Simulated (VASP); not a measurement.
# LiY with BLYP + D3: from relaxation to properties, part 3 of 4

Wanted: the relaxed cell of LiY and its properties. The cell is invented: it takes the structure of COD entry 1524193, DyCu (space group 221 there), with all of its atoms replaced by other elements, volume scaled by an estimate. It may not be a known or stable phase. Left out of this account: 1 further run (elastic: elastic constants of a metal on too coarse a mesh).

VASP 6.6.1, plane waves and PAW; the level of theory is named at each step.

Still holding for the runs below: The k-mesh is coarse for a metal.

So far. Step 3 (Full relaxation (BLYP + D3)): It ends with forces that vanish by symmetry and a pressure of 0.05 GPa. Step 4 (Density, ELF and potential (BLYP + D3)): In this run the pressure is 0.04 GPa, small enough to go on. The relaxed cell has a = 3.691 Å (conventional setting).

## Step 5: Band structure (BLYP + D3)

Level of this step: BLYP with D3; plane waves and PAW (Y_sv, Li_sv); invented cell (VASP).

The mesh alone shows little of the dispersion and can miss band extrema, so KPOINTS_OPT adds a path through the symmetry points after the self-consistent cycle.

INCAR reads:

```
SYSTEM = LiY
PREC = Accurate
ENCUT = 650
EDIFF = 1E-06
NELM = 100
ISMEAR = 0
SIGMA = 0.05
LREAL = .FALSE.
ALGO = Normal
GGA = B5
ALDAX = 1
AGGAX = 1
AGGAC = 1
ALDAC = 0
IVDW = 11
VDW_S6 = 1
VDW_S8 = 1.682
VDW_SR = 1.094
VDW_SR8 = 1
NBANDS = 19
LORBIT = 11
LWAVE = .FALSE.
LCHARG = .FALSE.
```

POSCAR reads:

```
LiY
1.0
    3.6905386958      0.0000000000      0.0000000000
    0.0000000000      3.6905386958      0.0000000000
    0.0000000000      0.0000000000      3.6905386958
Y Li
1 1
Direct
    0.5000000000      0.5000000000      0.5000000000
    0.0000000000      0.0000000000      0.0000000000
```

KPOINTS reads:

```
Automatic mesh
0
Gamma
6 6 6
0 0 0
```

KPOINTS_OPT reads:

```
Line mode
16
Line-mode
Reciprocal
  0.00000000   0.00000000   0.00000000 GAMMA
  0.00000000   0.50000000   0.00000000 X

  0.00000000   0.50000000   0.00000000 X
  0.50000000   0.50000000   0.00000000 M

  0.50000000   0.50000000   0.00000000 M
  0.00000000   0.00000000   0.00000000 GAMMA

  0.00000000   0.00000000   0.00000000 GAMMA
  0.50000000   0.50000000   0.50000000 R

  0.50000000   0.50000000   0.50000000 R
  0.00000000   0.50000000   0.00000000 X

  0.50000000   0.50000000   0.00000000 M
  0.50000000   0.50000000   0.50000000 R
```

PAW data sets: Y_sv and Li_sv (PBE family, release 64).

Started as:

```sh
mpirun -np 1 vasp_std
```

What it wrote:

```text
[... set-up lines as in an earlier step ...]
 entering main loop
       N       E                     dE             d eps       ncg     rms          rms(c)
DAV:   1     0.562345691392E+02    0.56235E+02   -0.64404E+03   760   0.807E+02
DAV:   2    -0.332291102465E+01   -0.59557E+02   -0.56780E+02   986   0.189E+02
DAV:   3    -0.723208467818E+01   -0.39092E+01   -0.38146E+01  1166   0.303E+01
DAV:   4    -0.737504586506E+01   -0.14296E+00   -0.14270E+00   949   0.544E+00
DAV:   5    -0.737683961609E+01   -0.17938E-02   -0.17936E-02  1002   0.531E-01    0.215E+01
DAV:   6    -0.686845363874E+01    0.50839E+00   -0.22971E-01   877   0.296E+00    0.138E+01
DAV:   7    -0.680405435696E+01    0.64399E-01   -0.28345E-01  1011   0.309E+00    0.159E+00
DAV:   8    -0.678936669482E+01    0.14688E-01   -0.80885E-02   833   0.186E+00    0.778E-01
DAV:   9    -0.678945421600E+01   -0.87521E-04   -0.45888E-03   966   0.414E-01    0.610E-01
DAV:  10    -0.678779412643E+01    0.16601E-02   -0.38990E-03   805   0.379E-01    0.666E-01
DAV:  11    -0.678801376257E+01   -0.21964E-03   -0.77659E-04   919   0.164E-01    0.398E-01
DAV:  12    -0.678787346965E+01    0.14029E-03   -0.69434E-05   856   0.594E-02    0.314E-01
DAV:  13    -0.678777735603E+01    0.96114E-04   -0.10191E-04  1156   0.517E-02    0.176E-01
DAV:  14    -0.678776158495E+01    0.15771E-04   -0.16468E-05  1237   0.204E-02    0.119E-01
DAV:  15    -0.678774824698E+01    0.13338E-04   -0.45624E-05  1074   0.391E-02    0.750E-03
DAV:  16    -0.678774993246E+01   -0.16855E-05   -0.15539E-05   971   0.155E-02    0.101E-02
DAV:  17    -0.678774959706E+01    0.33540E-06   -0.36110E-07   490   0.407E-03
   1 F= -.77023024E+01 E0= -.77016312E+01  d E =-.134242E-02
 Start KPOINTS_OPT (optional k-point list driver)
k-point batch [1-20\96]
       N       E                     dE             ncg
DAV:   1    -0.439857886982E+04   -0.94994E+04      760
DAV:   2    -0.563557143203E+04   -0.12370E+04     1067
DAV:   3    -0.569458796210E+04   -0.59017E+02     1017
DAV:   4    -0.569952004314E+04   -0.49321E+01     1085
DAV:   5    -0.569957760268E+04   -0.57560E-01      920
DAV:   6    -0.569957866147E+04   -0.10588E-02     1054
DAV:   7    -0.569957868877E+04   -0.27299E-04      894
DAV:   8    -0.569957868985E+04   -0.10833E-05      780
DAV:   9    -0.569957868990E+04   -0.49884E-07      628
[...]
k-point batch [81-96\96]
       N       E                     dE             ncg
DAV:   1    -0.163571408218E+04   -0.13604E+05      608
DAV:   2    -0.255473776437E+04   -0.91902E+03      815
DAV:   3    -0.261930527847E+04   -0.64568E+02      963
DAV:   4    -0.262155239604E+04   -0.22471E+01      706
DAV:   5    -0.262158868882E+04   -0.36293E-01      738
DAV:   6    -0.262158949503E+04   -0.80621E-03      775
DAV:   7    -0.262158951642E+04   -0.21383E-04      784
DAV:   8    -0.262158951697E+04   -0.55253E-06      626
```

Elapsed: 47 s, on 1 MPI rank of Intel Xeon 6975P-C (Granite Rapids), shared host; peak memory 0.2 GiB.

From OUTCAR (step 5):

```text
   k-points           NKPTS =     20   k-points in BZ     NKDIM =     20   number of bands    NBANDS=     19

   NELECT =      14.0000    total number of electrons

 E-fermi :   2.7193

 k-point     1 :       0.0000    0.0000    0.0000
  band No.  band energies     occupation
    ...
      4     -20.1928      2.00000
      5     -20.1928      2.00000
      6      -1.4987      2.00000
      7       2.6386      1.97750
      8       2.6386      1.97750
      9       6.3993      0.00000
     10       6.3993      0.00000
     11       6.3993      0.00000
     12       8.1640      0.00000
     13       8.1640      0.00000
    ...

 Edisp (eV)   -0.91455

  Total       0.01158     0.01158     0.01158     0.00000    -0.00000     0.00000
  in kB       0.36912     0.36912     0.36912     0.00000    -0.00000     0.00000
  external pressure =        0.37 kB  Pullay stress =        0.00 kB

  FREE ENERGIE OF THE ION-ELECTRON SYSTEM (eV)
  ---------------------------------------------------
  free  energy   TOTEN  =        -7.7023024423 eV

  energy  without entropy=       -7.7009600218  energy(sigma->0) =       -7.70163123

[... 9 parts as in an earlier step ...]

[... 8 further parts left out ...]
```

Numbers from this step:

```
SCF cycles : 17
bands      : 19
pressure   : 0.03691 GPa
```

The electronic bands at the labelled points (eV, zero at the Fermi level; # counts the bands kept):

```csv
point,#1,#2,#3,#4,#5,#6
Γ,-4.22,-0.08,-0.08,3.68,3.68,3.68
0.47 of the way,-3.59,-0.03,0.16,2.51,2.51,3.77
X,-2.46,-0.66,0.51,1.72,1.72,3.87
0.47 of the way,-1.66,-0.88,0.91,1.21,1.98,3.09
M,-1.19,-0.03,0.80,0.80,2.38,2.38
0.47 of the way,-2.61,0.01,0.40,1.46,2.42,2.90
Γ,-4.22,-0.08,-0.08,3.68,3.68,3.68
0.47 of the way,-2.37,0.34,0.34,1.68,1.99,1.99
R,-0.92,-0.92,-0.92,4.71,4.71,4.71
0.53 of the way,-0.99,-0.90,0.24,1.49,2.17,2.90
X,-2.46,-0.66,0.51,1.72,1.72,3.87
jump to M,-1.19,-0.03,0.80,0.80,2.38,2.38
0.47 of the way,-1.07,-0.20,-0.20,1.21,3.59,3.59
R,-0.92,-0.92,-0.92,4.71,4.71,4.71
```

Of the projections kept (Y, Li), the largest for each band there; the rest of the weight can lie on other orbitals:

| point | #1 | #2 | #3 | #4 | #5 | #6 |
| --- | --- | --- | --- | --- | --- | --- |
| Γ | Y 0.86 | Y 1.00 | Y 1.00 | Y 1.00 | Y 1.00 | Y 1.00 |
| X | Y 0.93 | Y 0.85 | Y 1.00 | Y 0.96 | Y 0.96 | Y 1.00 |
| M | Y 0.92 | Y 1.00 | Y 0.86 | Y 0.86 | Y 1.00 | Y 1.00 |
| Γ | Y 0.86 | Y 1.00 | Y 1.00 | Y 1.00 | Y 1.00 | Y 1.00 |
| R | Y 0.93 | Y 0.93 | Y 0.93 | Y 1.00 | Y 1.00 | Y 1.00 |
| X | Y 0.93 | Y 0.85 | Y 1.00 | Y 0.96 | Y 0.96 | Y 1.00 |

The electronic bands as a text plot (rows in eV, shown from -4.2 to 5.4 only):

```
    5.2 |**                   *****           ********          *
    4.8 |  ** ****************                 *      ***********
    4.4 |    *                                ****             **
    4.0 |     ***                            *  *        *    *
    3.6 |*****   **             ****         *  * **   **    *
    3.2 | *        *         ****   *       *    *    *     *  *
    2.8 |  *        **     ** ***   **     *        **     *
    2.4 |   *         ******** *     **   **      *  *    *   *
    2.0 |    **    ***        *       *****        ** ***
    1.6 |      ****         **          **          *   **   *
    1.2 |          ***   ***                         ***
    0.8 |         *********                           **  * *
    0.4 |    *****         ***        ****          **  ** *
    0.0 |*****         **   **********                    * *
   -0.4 |     **      *  ***              **      **         *
   -0.8 |       ******                      **************    ***
   -1.2 |            *****                **         *    ****
   -1.6 |           *     *
   -2.0 |         **       *             *            **
   -2.4 |      ***                      *               **
   -2.8 |     *             **         *
   -3.2 |    *                        *
   -3.6 |   *                 **     *
   -4.0 |***                    *****
         Γ      X      M          Γ            R        X|M     R
```

There is no gap at this level.

Of the bands kept, 2 cross the Fermi level on this path.

## Step 6: Density of states (BLYP + D3)

A density of states needs more k-points than a total energy; ISMEAR = -5 takes tetrahedra, and LORBIT projects the states on the PAW spheres. The mesh is finer than in the run before.

INCAR, as its differences from that of step 5:

```diff
@@ -5,3 +5,3 @@
 NELM = 100
-ISMEAR = 0
+ISMEAR = -5
 SIGMA = 0.05
@@ -23 +23,2 @@
 LCHARG = .FALSE.
+NEDOS = 2001
```

POSCAR is that of step 5.

KPOINTS reads:

```
Automatic mesh
0
Gamma
9 9 9
0 0 0
```

Started as:

```sh
mpirun -np 1 vasp_std
```

What it wrote:

```text
[... set-up lines as in an earlier step ...]
 entering main loop
       N       E                     dE             d eps       ncg     rms          rms(c)
DAV:   1     0.565481481257E+02    0.56548E+02   -0.63378E+03  1330   0.806E+02
DAV:   2    -0.320176993085E+01   -0.59750E+02   -0.57170E+02  1692   0.190E+02
DAV:   3    -0.720589122713E+01   -0.40041E+01   -0.38877E+01  2074   0.306E+01
DAV:   4    -0.738079328696E+01   -0.17490E+00   -0.17482E+00  1684   0.598E+00
DAV:   5    -0.738285645741E+01   -0.20632E-02   -0.20670E-02  1809   0.620E-01    0.217E+01
DAV:   6    -0.687063933205E+01    0.51222E+00   -0.23678E-01  1496   0.297E+00    0.139E+01
DAV:   7    -0.680287031954E+01    0.67769E-01   -0.30031E-01  1758   0.314E+00    0.153E+00
DAV:   8    -0.678656336028E+01    0.16307E-01   -0.89786E-02  1446   0.194E+00    0.105E+00
DAV:   9    -0.678562374263E+01    0.93962E-03   -0.47351E-03  1583   0.439E-01    0.539E-01
DAV:  10    -0.678472572452E+01    0.89802E-03   -0.41078E-03  1402   0.388E-01    0.430E-01
DAV:  11    -0.678447032439E+01    0.25540E-03   -0.96240E-04  1425   0.205E-01    0.134E-01
DAV:  12    -0.678447276776E+01   -0.24434E-05   -0.58246E-05  1849   0.442E-02    0.821E-02
DAV:  13    -0.678447471762E+01   -0.19499E-05   -0.23781E-05  2098   0.197E-02    0.326E-02
DAV:  14    -0.678447543641E+01   -0.71880E-06   -0.16500E-06  1445   0.741E-03
   1 F= -.76990283E+01 E0= -.76990283E+01  d E =0.000000E+00
 -----------------------------------------------------------------------------
|                                                                             |
|           W    W    AA    RRRRR   N    N  II  N    N   GGGG   !!!           |
|           W    W   A  A   R    R  NN   N  II  NN   N  G    G  !!!           |
|           W    W  A    A  R    R  N N  N  II  N N  N  G       !!!           |
|           W WW W  AAAAAA  RRRRR   N  N N  II  N  N N  G  GGG   !            |
|           WW  WW  A    A  R   R   N   NN  II  N   NN  G    G                |
|           W    W  A    A  R    R  N    N  II  N    N   GGGG   !!!           |
|                                                                             |
|     Tetrahedron method does not include variations of the Fermi             |
|     occupations, so forces and stress will be inaccurate. We suggest        |
|     using a different smearing scheme ISMEAR = 1 or 2 for metals in         |
|     relaxations.                                                            |
|                                                                             |
 -----------------------------------------------------------------------------
```

The job ended after 27 s (1 MPI rank; peak memory 0.22 GiB).

Parts of OUTCAR (step 6):

```text
   k-points           NKPTS =     35   k-points in BZ     NKDIM =     35   number of bands    NBANDS=     19

   NELECT =      14.0000    total number of electrons

 E-fermi :   2.7229

 k-point     1 :       0.0000    0.0000    0.0000
  band No.  band energies     occupation
    ...
      4     -20.2095      2.00000
      5     -20.2095      2.00000
      6      -1.5002      2.00000
      7       2.6324      2.23531
      8       2.6324      2.36496
      9       6.3867      0.00000
     10       6.3867      0.00000
     11       6.3867      0.00000
     12       8.1653      0.00000
     13       8.1653      0.00000
    ...

 Edisp (eV)   -0.91455

  Total       0.03771     0.03771     0.03771     0.00000     0.00000     0.00000
  in kB       1.20196     1.20196     1.20196     0.00000     0.00000     0.00000
  external pressure =        1.20 kB  Pullay stress =        0.00 kB

  FREE ENERGIE OF THE ION-ELECTRON SYSTEM (eV)
  ---------------------------------------------------
  free  energy   TOTEN  =        -7.6990282817 eV

  energy  without entropy=       -7.6990282817  energy(sigma->0) =       -7.69902828

[... 7 parts as in an earlier step ...]

[... 10 further parts left out ...]
```

The DOS at the Fermi level is high for the number of transition-metal atoms. It is one value on this mesh and may be a narrow spike; if it stands, a magnetic instability is possible, which a run without spin can't show. With tetrahedra the forces and stress of a metal are not exact derivatives of the energy.

This step gave:

- SCF cycles: 14
- irreducible k-points: 35
- free energy (TOTEN): -7.699 eV
- Fermi energy: 2.723 eV
- pressure: 0.1202 GPa
- DOS at the Fermi level: 3.136 states/eV/cell

The density of states has structure finer than the step of the table below, so its rows give means over 1 eV, whole bins alone (the curve runs from -12.0 to 7.97 eV). Peaks (eV: height): total -0.7: 3.40, 0.0: 3.33, 0.5: 3.06, 1.4: 2.83, 2.2: 4.19, 2.6: 4.04, 4.9: 5.75; Y d -1.2: 0.732, 0.0: 1.52, 1.4: 1.62, 2.2: 2.56, 2.6: 2.69, 4.9: 4.05; Y p -1.2: 0.148, -0.6: 0.484, 0.5: 0.335, 1.2: 0.225, 2.6: 0.297, 5.4: 0.226, 7.4: 0.355.

States under -12.0 eV and over 8.0 eV are left out. Table of density of states by energy, zero at the Fermi level; means over each step; values in states/eV/cell:

```csv
energy (eV),total,Y d,Y p
-5,0,0,0
-4,0.109,3.9e-4,0.00284
-3,0.421,0.0118,0.0240
-2,0.735,0.0641,0.0614
-1,1.52,0.398,0.144
0,2.58,1.02,0.227
1,1.73,0.836,0.173
2,2.50,1.50,0.125
3,2.16,1.42,0.201
4,0.309,0.181,0.0607
5,1.73,1.11,0.142
6,0.638,0.243,0.103
7,1.74,0.432,0.278
```

The finer mesh and the other smearing move the Fermi level by +0.00 eV from the 6×6×6 run, a small shift, which tests the Fermi level alone. Of the states within 0.3 eV of the Fermi level, the largest shares in the PAW spheres are Y d 42 % and Y p 8 %. The rest lies in smaller channels or between the spheres.

(Part 3 of 4 ends here.)

[Lines on the potential files, build, host, timing and source positions are cut from VASP's logs without a mark.]

[Logs are printed without paths, hosts, clocks, repeated set-up lines and the standing remarks that a program may print on its own settings, such as how far it seeks lower states.]

[Hosts, paths, dates, database ids (printed as entryN), source tags and the programs' standing remarks are cut or masked in the printed files.]

[A measured line is paired with the nearest computed mode of its activity, which favours agreement.]

[In band tables of VASP the shares of atoms and orbitals are scaled to a sum of 1 inside the atoms' spheres.]
